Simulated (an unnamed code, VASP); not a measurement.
**Cross-check of BP between VASP and the unnamed code**

One calculation is typed for both programs; each brings its own data sets. How far apart do they land? The cell is generated by rule, not measured, and may not be a known phase. The cell is taken from a series of runs on this material, whose earlier steps may have relaxed, scaled, displaced or heated it; both programs get it as it stands.

Program: the unnamed code. Level of theory: plane waves, with VASP 6.6.1 beside it; PBE. Results are calculated unless marked as measured.

The structure was built from a prototype and need not be the compound's stable phase.

## 1. The starting structure

The structure is hexagonal, space group P6_3/mmc (No. 194). The conventional cell has a = 3.066 Å, b = 3.066 Å, c = 5.077 Å, α = 90.00°, β = 90.00°, γ = 120.00°. Nearest to B lie 6 P at 2.18 Å. Nearest to P lie 6 B at 2.18 Å. Farther neighbours are not listed.

## 2. VASP: zone-centre phonons, PBE

Second derivatives magnify differences that forces hide, and they need a tight electronic threshold.

Lines of VASP's logs that name or quote its potential files are left out.

File INCAR:

```
SYSTEM = BP
PREC = Accurate
ENCUT = 500
EDIFF = 1E-08
NELM = 120
ISMEAR = 1
SIGMA = 0.2
LREAL = .FALSE.
ALGO = Normal
GGA = PE
NBANDS = 14
LORBIT = 11
LWAVE = .FALSE.
LCHARG = .FALSE.
ISIF = 2
IBRION = 8
LASPH = .TRUE.
GGA_COMPAT = .FALSE.
KPAR = 2
```

File POSCAR:

```
BP
1.0
    3.0662223550      0.0000000000      0.0000000000
   -1.5331111775      2.6554264531      0.0000000000
    0.0000000000      0.0000000000      5.0770069750
B P
2 2
Direct
    0.0000000000      0.0000000000      0.0000000000
    0.0000000000      0.0000000000      0.5000000000
    0.3333333333      0.6666666667      0.2500000000
    0.6666666667      0.3333333333      0.7500000000
```

File KPOINTS:

```
Automatic mesh
0
Gamma
15 15 8
0 0 0
```

The projector-augmented-wave data sets are B and P (PBE family, release 64).

The run is started by

```bash
$ mpirun -np 2 vasp_std
```

Numbers of over 12 decimals in the logs are rounded to 6 here.

What it wrote:

```text
[banner, memory and clock lines left out]
running    2 mpi-ranks, on    1 nodes
 distrk:  each k-point on    1 cores,    2 groups
 distr:  one band on    1 cores,    1 groups

 POSCAR found type information on POSCAR B P
 POSCAR found :  2 types and       4 ions
 LDA part: xc-table for (Slater+PW92), standard interpolation
 POSCAR, INCAR and KPOINTS ok, starting setup
 FFT: planning ... GRIDC
 FFT: planning ... GRID_SOFT
 FFT: planning ... GRID
 WAVECAR not read
 entering main loop
       N       E                     dE             d eps       ncg     rms          rms(c)
DAV:   1     0.307965281046E+02    0.30797E+02   -0.70817E+03  3780   0.101E+03
DAV:   2    -0.195174697899E+02   -0.50314E+02   -0.45725E+02  5094   0.158E+02
DAV:   3    -0.214619040892E+02   -0.19444E+01   -0.18969E+01  5098   0.290E+01
DAV:   4    -0.214783674110E+02   -0.16463E-01   -0.16438E-01  4500   0.296E+00
DAV:   5    -0.214785553635E+02   -0.18795E-03   -0.18791E-03  5058   0.277E-01    0.847E+00
DAV:   6    -0.211191345599E+02    0.35942E+00   -0.59956E-01  4608   0.461E+00    0.478E+00
DAV:   7    -0.211018314046E+02    0.17303E-01   -0.98790E-02  5150   0.194E+00    0.136E+00
DAV:   8    -0.210988199553E+02    0.30114E-02   -0.98225E-03  4690   0.640E-01    0.240E-01
DAV:   9    -0.210988439427E+02   -0.23987E-04   -0.68128E-04  4746   0.190E-01    0.756E-02
DAV:  10    -0.210988655367E+02   -0.21594E-04   -0.46019E-05  4836   0.536E-02    0.149E-02
DAV:  11    -0.210988666380E+02   -0.11012E-05   -0.39815E-06  4728   0.142E-02    0.276E-03
DAV:  12    -0.210988667646E+02   -0.12666E-06   -0.25478E-07  4918   0.394E-03    0.146E-03
DAV:  13    -0.210988668064E+02   -0.41774E-07   -0.61820E-09  3384   0.636E-04    0.340E-04
DAV:  14    -0.210988668063E+02    0.12903E-09   -0.65333E-10  2766   0.235E-04
   1 F= -.21098867E+02 E0= -.21098353E+02  d E =-.154109E-02
 Linear response reoptimize wavefunctions to high precision
DAV:   1    -0.210988667990E+02    0.72912E-08   -0.30366E-10  3246   0.108E-04
DAV:   2    -0.210988667990E+02   -0.18872E-10   -0.20860E-11  2478   0.380E-05
 Linear response DOF=           4
 Linear response progress:
  Degree of freedom:   1/  4
       N       E                     dE             d eps       ncg     rms          rms(c)
RMM:   1    -0.406672890596E-01   -0.40667E-01   -0.75893E-03 33520   0.110E+00
RMM:   2    -0.385162200604E-01    0.21511E-02   -0.14039E-03 21809   0.240E-01    0.128E-01
RMM:   3    -0.386324485348E-01   -0.11623E-03   -0.26579E-04 22320   0.861E-02    0.655E-02
RMM:   4    -0.390734534252E-01   -0.44100E-03   -0.19280E-04 21893   0.724E-02    0.117E-02
RMM:   5    -0.390763519787E-01   -0.28986E-05   -0.28936E-06 23387   0.125E-02    0.163E-03
RMM:   6    -0.390847884823E-01   -0.84365E-05    0.22428E-07 23651   0.199E-03    0.625E-04
RMM:   7    -0.390812924540E-01    0.34960E-05    0.92079E-07 24149   0.727E-04    0.110E-04
RMM:   8    -0.390817749994E-01   -0.48255E-06    0.25627E-07 24478   0.123E-04    0.411E-05
RMM:   9    -0.390816402405E-01    0.13476E-06    0.67218E-08 24517   0.401E-05    0.505E-06
RMM:  10    -0.390816346118E-01    0.56286E-08    0.22472E-08 25014   0.114E-05    0.209E-06
 first order change of Fermi-energy   0.98855E-05
 force on displaced ion       1 direction 1 :   0.958   0.000   0.000
 Linear response progress:
  Degree of freedom:   2/  4
       N       E                     dE             d eps       ncg     rms          rms(c)
RMM:   1    -0.481044137821E-01   -0.48104E-01    0.32947E-02 13779   0.133E+00
RMM:   2    -0.432508303252E-01    0.48536E-02   -0.74578E-04  8566   0.345E-01    0.145E-01
RMM:   3    -0.434080345900E-01   -0.15720E-03   -0.16225E-04  8805   0.966E-02    0.737E-02
RMM:   4    -0.436351966527E-01   -0.22716E-03   -0.79999E-05  8864   0.521E-02    0.244E-02
RMM:   5    -0.437180079896E-01   -0.82811E-04   -0.80166E-06  9118   0.141E-02    0.737E-03
RMM:   6    -0.437193526470E-01   -0.13447E-05   -0.15420E-06  8959   0.525E-03    0.117E-03
RMM:   7    -0.437182627534E-01    0.10899E-05    0.24579E-07  9325   0.101E-03    0.414E-04
RMM:   8    -0.437171171973E-01    0.11456E-05    0.22747E-07  9344   0.283E-04    0.834E-05
RMM:   9    -0.437173944125E-01   -0.27722E-06    0.11014E-07  9576   0.691E-05    0.310E-05
RMM:  10    -0.437174238700E-01   -0.29458E-07   -0.59410E-08  9506   0.273E-05    0.366E-06
RMM:  11    -0.437174230027E-01    0.86736E-09   -0.89951E-08  9727   0.107E-05    0.332E-06
 first order change of Fermi-energy   0.23581E-03
 force on displaced ion       1 direction 3 :  -0.000   0.000   1.329
 Linear response progress:
  Degree of freedom:   3/  4
       N       E                     dE             d eps       ncg     rms          rms(c)
RMM:   1    -0.415449231683E-01   -0.41545E-01   -0.29425E-03 38615   0.133E+00
RMM:   2    -0.389408068335E-01    0.26041E-02   -0.20362E-03 25098   0.251E-01    0.125E-01
RMM:   3    -0.390334969057E-01   -0.92690E-04   -0.27688E-04 26346   0.524E-02    0.687E-02
RMM:   4    -0.393330487137E-01   -0.29955E-03   -0.20046E-04 25760   0.431E-02    0.104E-02
RMM:   5    -0.393008448131E-01    0.32204E-04    0.37401E-06 27150   0.102E-02    0.318E-03
RMM:   6    -0.392997145896E-01    0.11302E-05    0.36199E-06 27958   0.112E-03    0.229E-03
RMM:   7    -0.393041670138E-01   -0.44524E-05    0.10126E-06 27403   0.868E-04    0.142E-04
RMM:   8    -0.393036247259E-01    0.54229E-06    0.10504E-06 28503   0.140E-04    0.786E-05
RMM:   9    -0.393029037063E-01    0.72102E-06   -0.86147E-08 27510   0.101E-04    0.151E-05
RMM:  10    -0.393030487922E-01   -0.14509E-06   -0.73131E-10 28832   0.264E-05    0.680E-06
RMM:  11    -0.393030180489E-01    0.30743E-07    0.76719E-08 28122   0.122E-05    0.761E-07
RMM:  12    -0.393030166780E-01    0.13708E-08    0.11232E-07 23029   0.586E-06    0.765E-07
RMM:  13    -0.393030172229E-01   -0.54488E-09    0.93207E-08 13509   0.520E-06    0.674E-08
 first order change of Fermi-energy  -0.33861E-04
 force on displaced ion       3 direction 1 :  -3.088  -0.003   0.000
 Linear response progress:
  Degree of freedom:   4/  4
       N       E                     dE             d eps       ncg     rms          rms(c)
RMM:   1    -0.671300541352E-01   -0.67130E-01    0.79339E-02 12709   0.175E+00
RMM:   2    -0.631775971466E-01    0.39525E-02   -0.71854E-03  8672   0.367E-01    0.140E-01
RMM:   3    -0.626442552156E-01    0.53334E-03   -0.10843E-03  8623   0.108E-01    0.613E-02
RMM:   4    -0.625942325897E-01    0.50023E-04   -0.16563E-04  9011   0.344E-02    0.306E-02
RMM:   5    -0.626260036612E-01   -0.31771E-04    0.12968E-05  8853   0.204E-02    0.788E-03
RMM:   6    -0.626396505394E-01   -0.13647E-04   -0.19343E-05  9104   0.538E-03    0.117E-03
RMM:   7    -0.626387195183E-01    0.93102E-06   -0.69918E-06  9404   0.897E-04    0.605E-04
RMM:   8    -0.626407456355E-01   -0.20261E-05   -0.15747E-06  9168   0.559E-04    0.616E-05
RMM:   9    -0.626402513657E-01    0.49427E-06   -0.24810E-07  9616   0.993E-05    0.478E-05
RMM:  10    -0.626401789594E-01    0.72406E-07   -0.21512E-07  9326   0.561E-05    0.516E-06
RMM:  11    -0.626402137269E-01   -0.34768E-07   -0.69228E-08 10068   0.144E-05    0.263E-06
RMM:  12    -0.626402062319E-01    0.74950E-08   -0.72671E-09  8628   0.100E-05    0.748E-07
 first order change of Fermi-energy  -0.21181E-03
 force on displaced ion       3 direction 3 :   0.000   0.000  -5.906
 Linear response finished
```

From OUTCAR (step 2):

```text
ion  position               nearest neighbor table
   1  0.000  0.000  0.000-   3 2.18   4 2.18   4 2.18   3 2.18   4 2.18   3 2.18
   2  0.000  0.000  0.500-   3 2.18   4 2.18   4 2.18   3 2.18   4 2.18   3 2.18
   3  0.333  0.667  0.250-   1 2.18   2 2.18   1 2.18   2 2.18   1 2.18   2 2.18
   4  0.667  0.333  0.750-   1 2.18   2 2.18   1 2.18   2 2.18   1 2.18   2 2.18

  LATTYP: Found a hexagonal cell.
 ALAT       =     3.0662223550
 C/A-ratio  =     1.6557856500

 Subroutine GETGRP returns: Found 24 space group operations
 (whereof 12 operations were pure point group operations)

The static configuration has the point symmetry D_3d.
 The point group associated with its full space group is D_6h.

 Found    135 irreducible k-points:

   k-points           NKPTS =    135   k-points in BZ     NKDIM =    135   number of bands    NBANDS=     14

   dimension x,y,z NGX =    24 NGY =   24 NGZ =   40
   dimension x,y,z NGXF=    48 NGYF=   48 NGZF=   80

   ENCUT  =  500.0 eV  36.75 Ry    6.06 a.u.   5.59  5.59  9.26*2*pi/ulx,y,z

   NELECT =      16.0000    total number of electrons

 k-points in reciprocal lattice and weights: Automatic mesh
   0.00000000  0.00000000  0.00000000       0.001
   0.06666667  0.00000000  0.00000000       0.003
   0.13333333  0.00000000  0.00000000       0.003
   0.20000000  0.00000000  0.00000000       0.003
   0.26666667  0.00000000  0.00000000       0.003
   0.33333333 -0.00000000  0.00000000       0.003
   0.40000000  0.00000000  0.00000000       0.003
   0.46666667 -0.00000000  0.00000000       0.003
   0.06666667  0.06666667  0.00000000       0.003
[...]
0.33333333  0.26666667  0.50000000       0.007
   0.33333333  0.33333333  0.50000000       0.001

 average (electrostatic) potential at core
       1 -24.1601       2 -24.1601       3 -79.9354       4 -79.9354

  Total       -0.0602342     -0.0602342     -0.0628548      0.0000000     -0.0000000     -0.0000000
  in kB       -2.3345751     -2.3345751     -2.4361476      0.0000000     -0.0000000     -0.0000000
  external PRESSURE =      -2.3684326 kB  Pullay stress =       0.0000000 kB

  energy-cutoff  :      500.00
  volume of cell :       41.34
      direct lattice vectors                 reciprocal lattice vectors
     3.066222355  0.000000000  0.000000000     0.326134208  0.188293673  0.000000000
    -1.533111177  2.655426453  0.000000000     0.000000000  0.376587346  0.000000000
     0.000000000  0.000000000  5.077006975     0.000000000  0.000000000  0.196966442

 POSITION                                       TOTAL-FORCE (eV/Angst)
 -----------------------------------------------------------------------------------
      0.00000      0.00000      0.00000        -0.000000      0.000000      0.000000
      0.00000      0.00000      2.53850        -0.000000      0.000000      0.000000
     -0.00000      1.77028      1.26925         0.000000      0.000000     -0.000000
      1.53311      0.88514      3.80776        -0.000000     -0.000000      0.000000
 -----------------------------------------------------------------------------------
    total drift:                               -0.000000      0.000000      0.000000

 Eigenvectors and eigenvalues of the dynamical matrix
 ----------------------------------------------------

   1 f  =   11.761178 THz    73.897663 2PiTHz  392.310681 cm-1    48.640303 meV
             X         Y         Z           dx          dy          dz
      0.000000  0.000000  0.000000    -0.000000    0.000000    0.000000
      0.000000  0.000000  2.538503    -0.000000    0.000000   -0.000000
     -0.000000  1.770284  1.269252    -0.000000    0.000000    0.707107
      1.533111  0.885142  3.807755     0.000000   -0.000000   -0.707107

   2 f  =    8.319496 THz    52.272933 2PiTHz  277.508507 cm-1    34.406654 meV
             X         Y         Z           dx          dy          dz
      0.000000  0.000000  0.000000     0.000000    0.000000    0.707107
      0.000000  0.000000  2.538503     0.000000    0.000000   -0.707107
     -0.000000  1.770284  1.269252     0.000000   -0.000000   -0.000000
      1.533111  0.885142  3.807755    -0.000000   -0.000000    0.000000

   3 f  =    8.186779 THz    51.439051 2PiTHz  273.081559 cm-1    33.857783 meV
             X         Y         Z           dx          dy          dz
      0.000000  0.000000  0.000000     0.000007    0.608543   -0.000000
      0.000000  0.000000  2.538503     0.000007    0.608543    0.000000
     -0.000000  1.770284  1.269252    -0.000004   -0.360104   -0.000000
      1.533111  0.885142  3.807755    -0.000004   -0.360104    0.000000

   4 f  =    8.186779 THz    51.439051 2PiTHz  273.081559 cm-1    33.857783 meV
             X         Y         Z           dx          dy          dz
      0.000000  0.000000  0.000000    -0.608543    0.000007    0.000000
      0.000000  0.000000  2.538503    -0.608543    0.000007   -0.000000
     -0.000000  1.770284  1.269252     0.360104   -0.000004   -0.000000
      1.533111  0.885142  3.807755     0.360104   -0.000004    0.000000

   5 f  =    5.599085 THz    35.180089 2PiTHz  186.765372 cm-1    23.155944 meV
             X         Y         Z           dx          dy          dz
      0.000000  0.000000  0.000000     0.000000    0.000000    0.000000
      0.000000  0.000000  2.538503     0.000000    0.000000   -0.000000
     -0.000000  1.770284  1.269252    -0.000010    0.707107   -0.000000
      1.533111  0.885142  3.807755     0.000010   -0.707107    0.000000

   6 f  =    5.599085 THz    35.180089 2PiTHz  186.765372 cm-1    23.155944 meV
             X         Y         Z           dx          dy          dz
      0.000000  0.000000  0.000000     0.000000    0.000000    0.000000
      0.000000  0.000000  2.538503    -0.000000    0.000000   -0.000000
     -0.000000  1.770284  1.269252    -0.707107   -0.000010    0.000000
      1.533111  0.885142  3.807755     0.707107    0.000010    0.000000

   7 f  =    0.000342 THz     0.002147 2PiTHz    0.011399 cm-1     0.001413 meV
             X         Y         Z           dx          dy          dz
      0.000000  0.000000  0.000000     0.000000   -0.000000    0.359657
      0.000000  0.000000  2.538503     0.000000   -0.000000    0.359657
     -0.000000  1.770284  1.269252     0.000000   -0.000000    0.608808
      1.533111  0.885142  3.807755     0.000000   -0.000000    0.608808

   8 f/i=    0.005801 THz     0.036448 2PiTHz    0.193498 cm-1     0.023991 meV
             X         Y         Z           dx          dy          dz
      0.000000  0.000000  0.000000     0.344234    0.105726   -0.000000
      0.000000  0.000000  2.538503     0.344234    0.105726   -0.000000
     -0.000000  1.770284  1.269252     0.581724    0.178668   -0.000000
      1.533111  0.885142  3.807755     0.581724    0.178668   -0.000000

   9 f/i=    0.005801 THz     0.036448 2PiTHz    0.193498 cm-1     0.023991 meV
             X         Y         Z           dx          dy          dz
      0.000000  0.000000  0.000000    -0.105726    0.344234    0.000000
      0.000000  0.000000  2.538503    -0.105726    0.344234    0.000000
     -0.000000  1.770284  1.269252    -0.178668    0.581724    0.000000
      1.533111  0.885142  3.807755    -0.178668    0.581724    0.000000

  10 f/i=    9.642202 THz    60.583743 2PiTHz  321.629246 cm-1    39.876926 meV
             X         Y         Z           dx          dy          dz
      0.000000  0.000000  0.000000    -0.707107   -0.000004   -0.000000
      0.000000  0.000000  2.538503     0.707107    0.000004    0.000000
     -0.000000  1.770284  1.269252    -0.000000    0.000000    0.000000
      1.533111  0.885142  3.807755     0.000000    0.000000    0.000000

  11 f/i=    9.642202 THz    60.583743 2PiTHz  321.629246 cm-1    39.876926 meV
             X         Y         Z           dx          dy          dz
      0.000000  0.000000  0.000000     0.000004   -0.707107    0.000000
      0.000000  0.000000  2.538503    -0.000004    0.707107   -0.000000
     -0.000000  1.770284  1.269252    -0.000000   -0.000000    0.000000
      1.533111  0.885142  3.807755     0.000000   -0.000000    0.000000

  12 f/i=   13.206085 THz    82.976277 2PiTHz  440.507566 cm-1    54.615953 meV
             X         Y         Z           dx          dy          dz
      0.000000  0.000000  0.000000     0.000000    0.000000   -0.608808
      0.000000  0.000000  2.538503     0.000000    0.000000   -0.608808
     -0.000000  1.770284  1.269252     0.000000    0.000000    0.359657
      1.533111  0.885142  3.807755     0.000000    0.000000    0.359657

 ELASTIC MODULI CONTR FROM IONIC RELAXATION (kBar)
 Direction    XX          YY          ZZ          XY          YZ          ZX
 --------------------------------------------------------------------------------
 XX        -217.9145    217.9145     -0.0000      0.0000      0.0000      0.0000
 YY         217.9145   -217.9145      0.0000     -0.0000      0.0000      0.0000
 ZZ          -0.0000      0.0000     -0.0000      0.0000      0.0000      0.0000
 XY           0.0000     -0.0000      0.0000   -217.9145      0.0000      0.0000
 YZ           0.0000      0.0000      0.0000      0.0000      0.0000      0.0000
 ZX           0.0000      0.0000      0.0000      0.0000      0.0000      0.0000
 --------------------------------------------------------------------------------
```

[end of part 1 of 2]

[Lines on the potential files, build, host, timing and source positions are cut from VASP's logs without a mark.]

[Logs are printed without paths, hosts, clocks, repeated set-up lines and the standing remarks that a program may print on its own settings, such as how far it seeks lower states.]

[Hosts, paths, dates, database ids (printed as entryN), source tags and the programs' standing remarks are cut or masked in the printed files.]

[VASP runs that did not converge can be left out without a line of their own.]
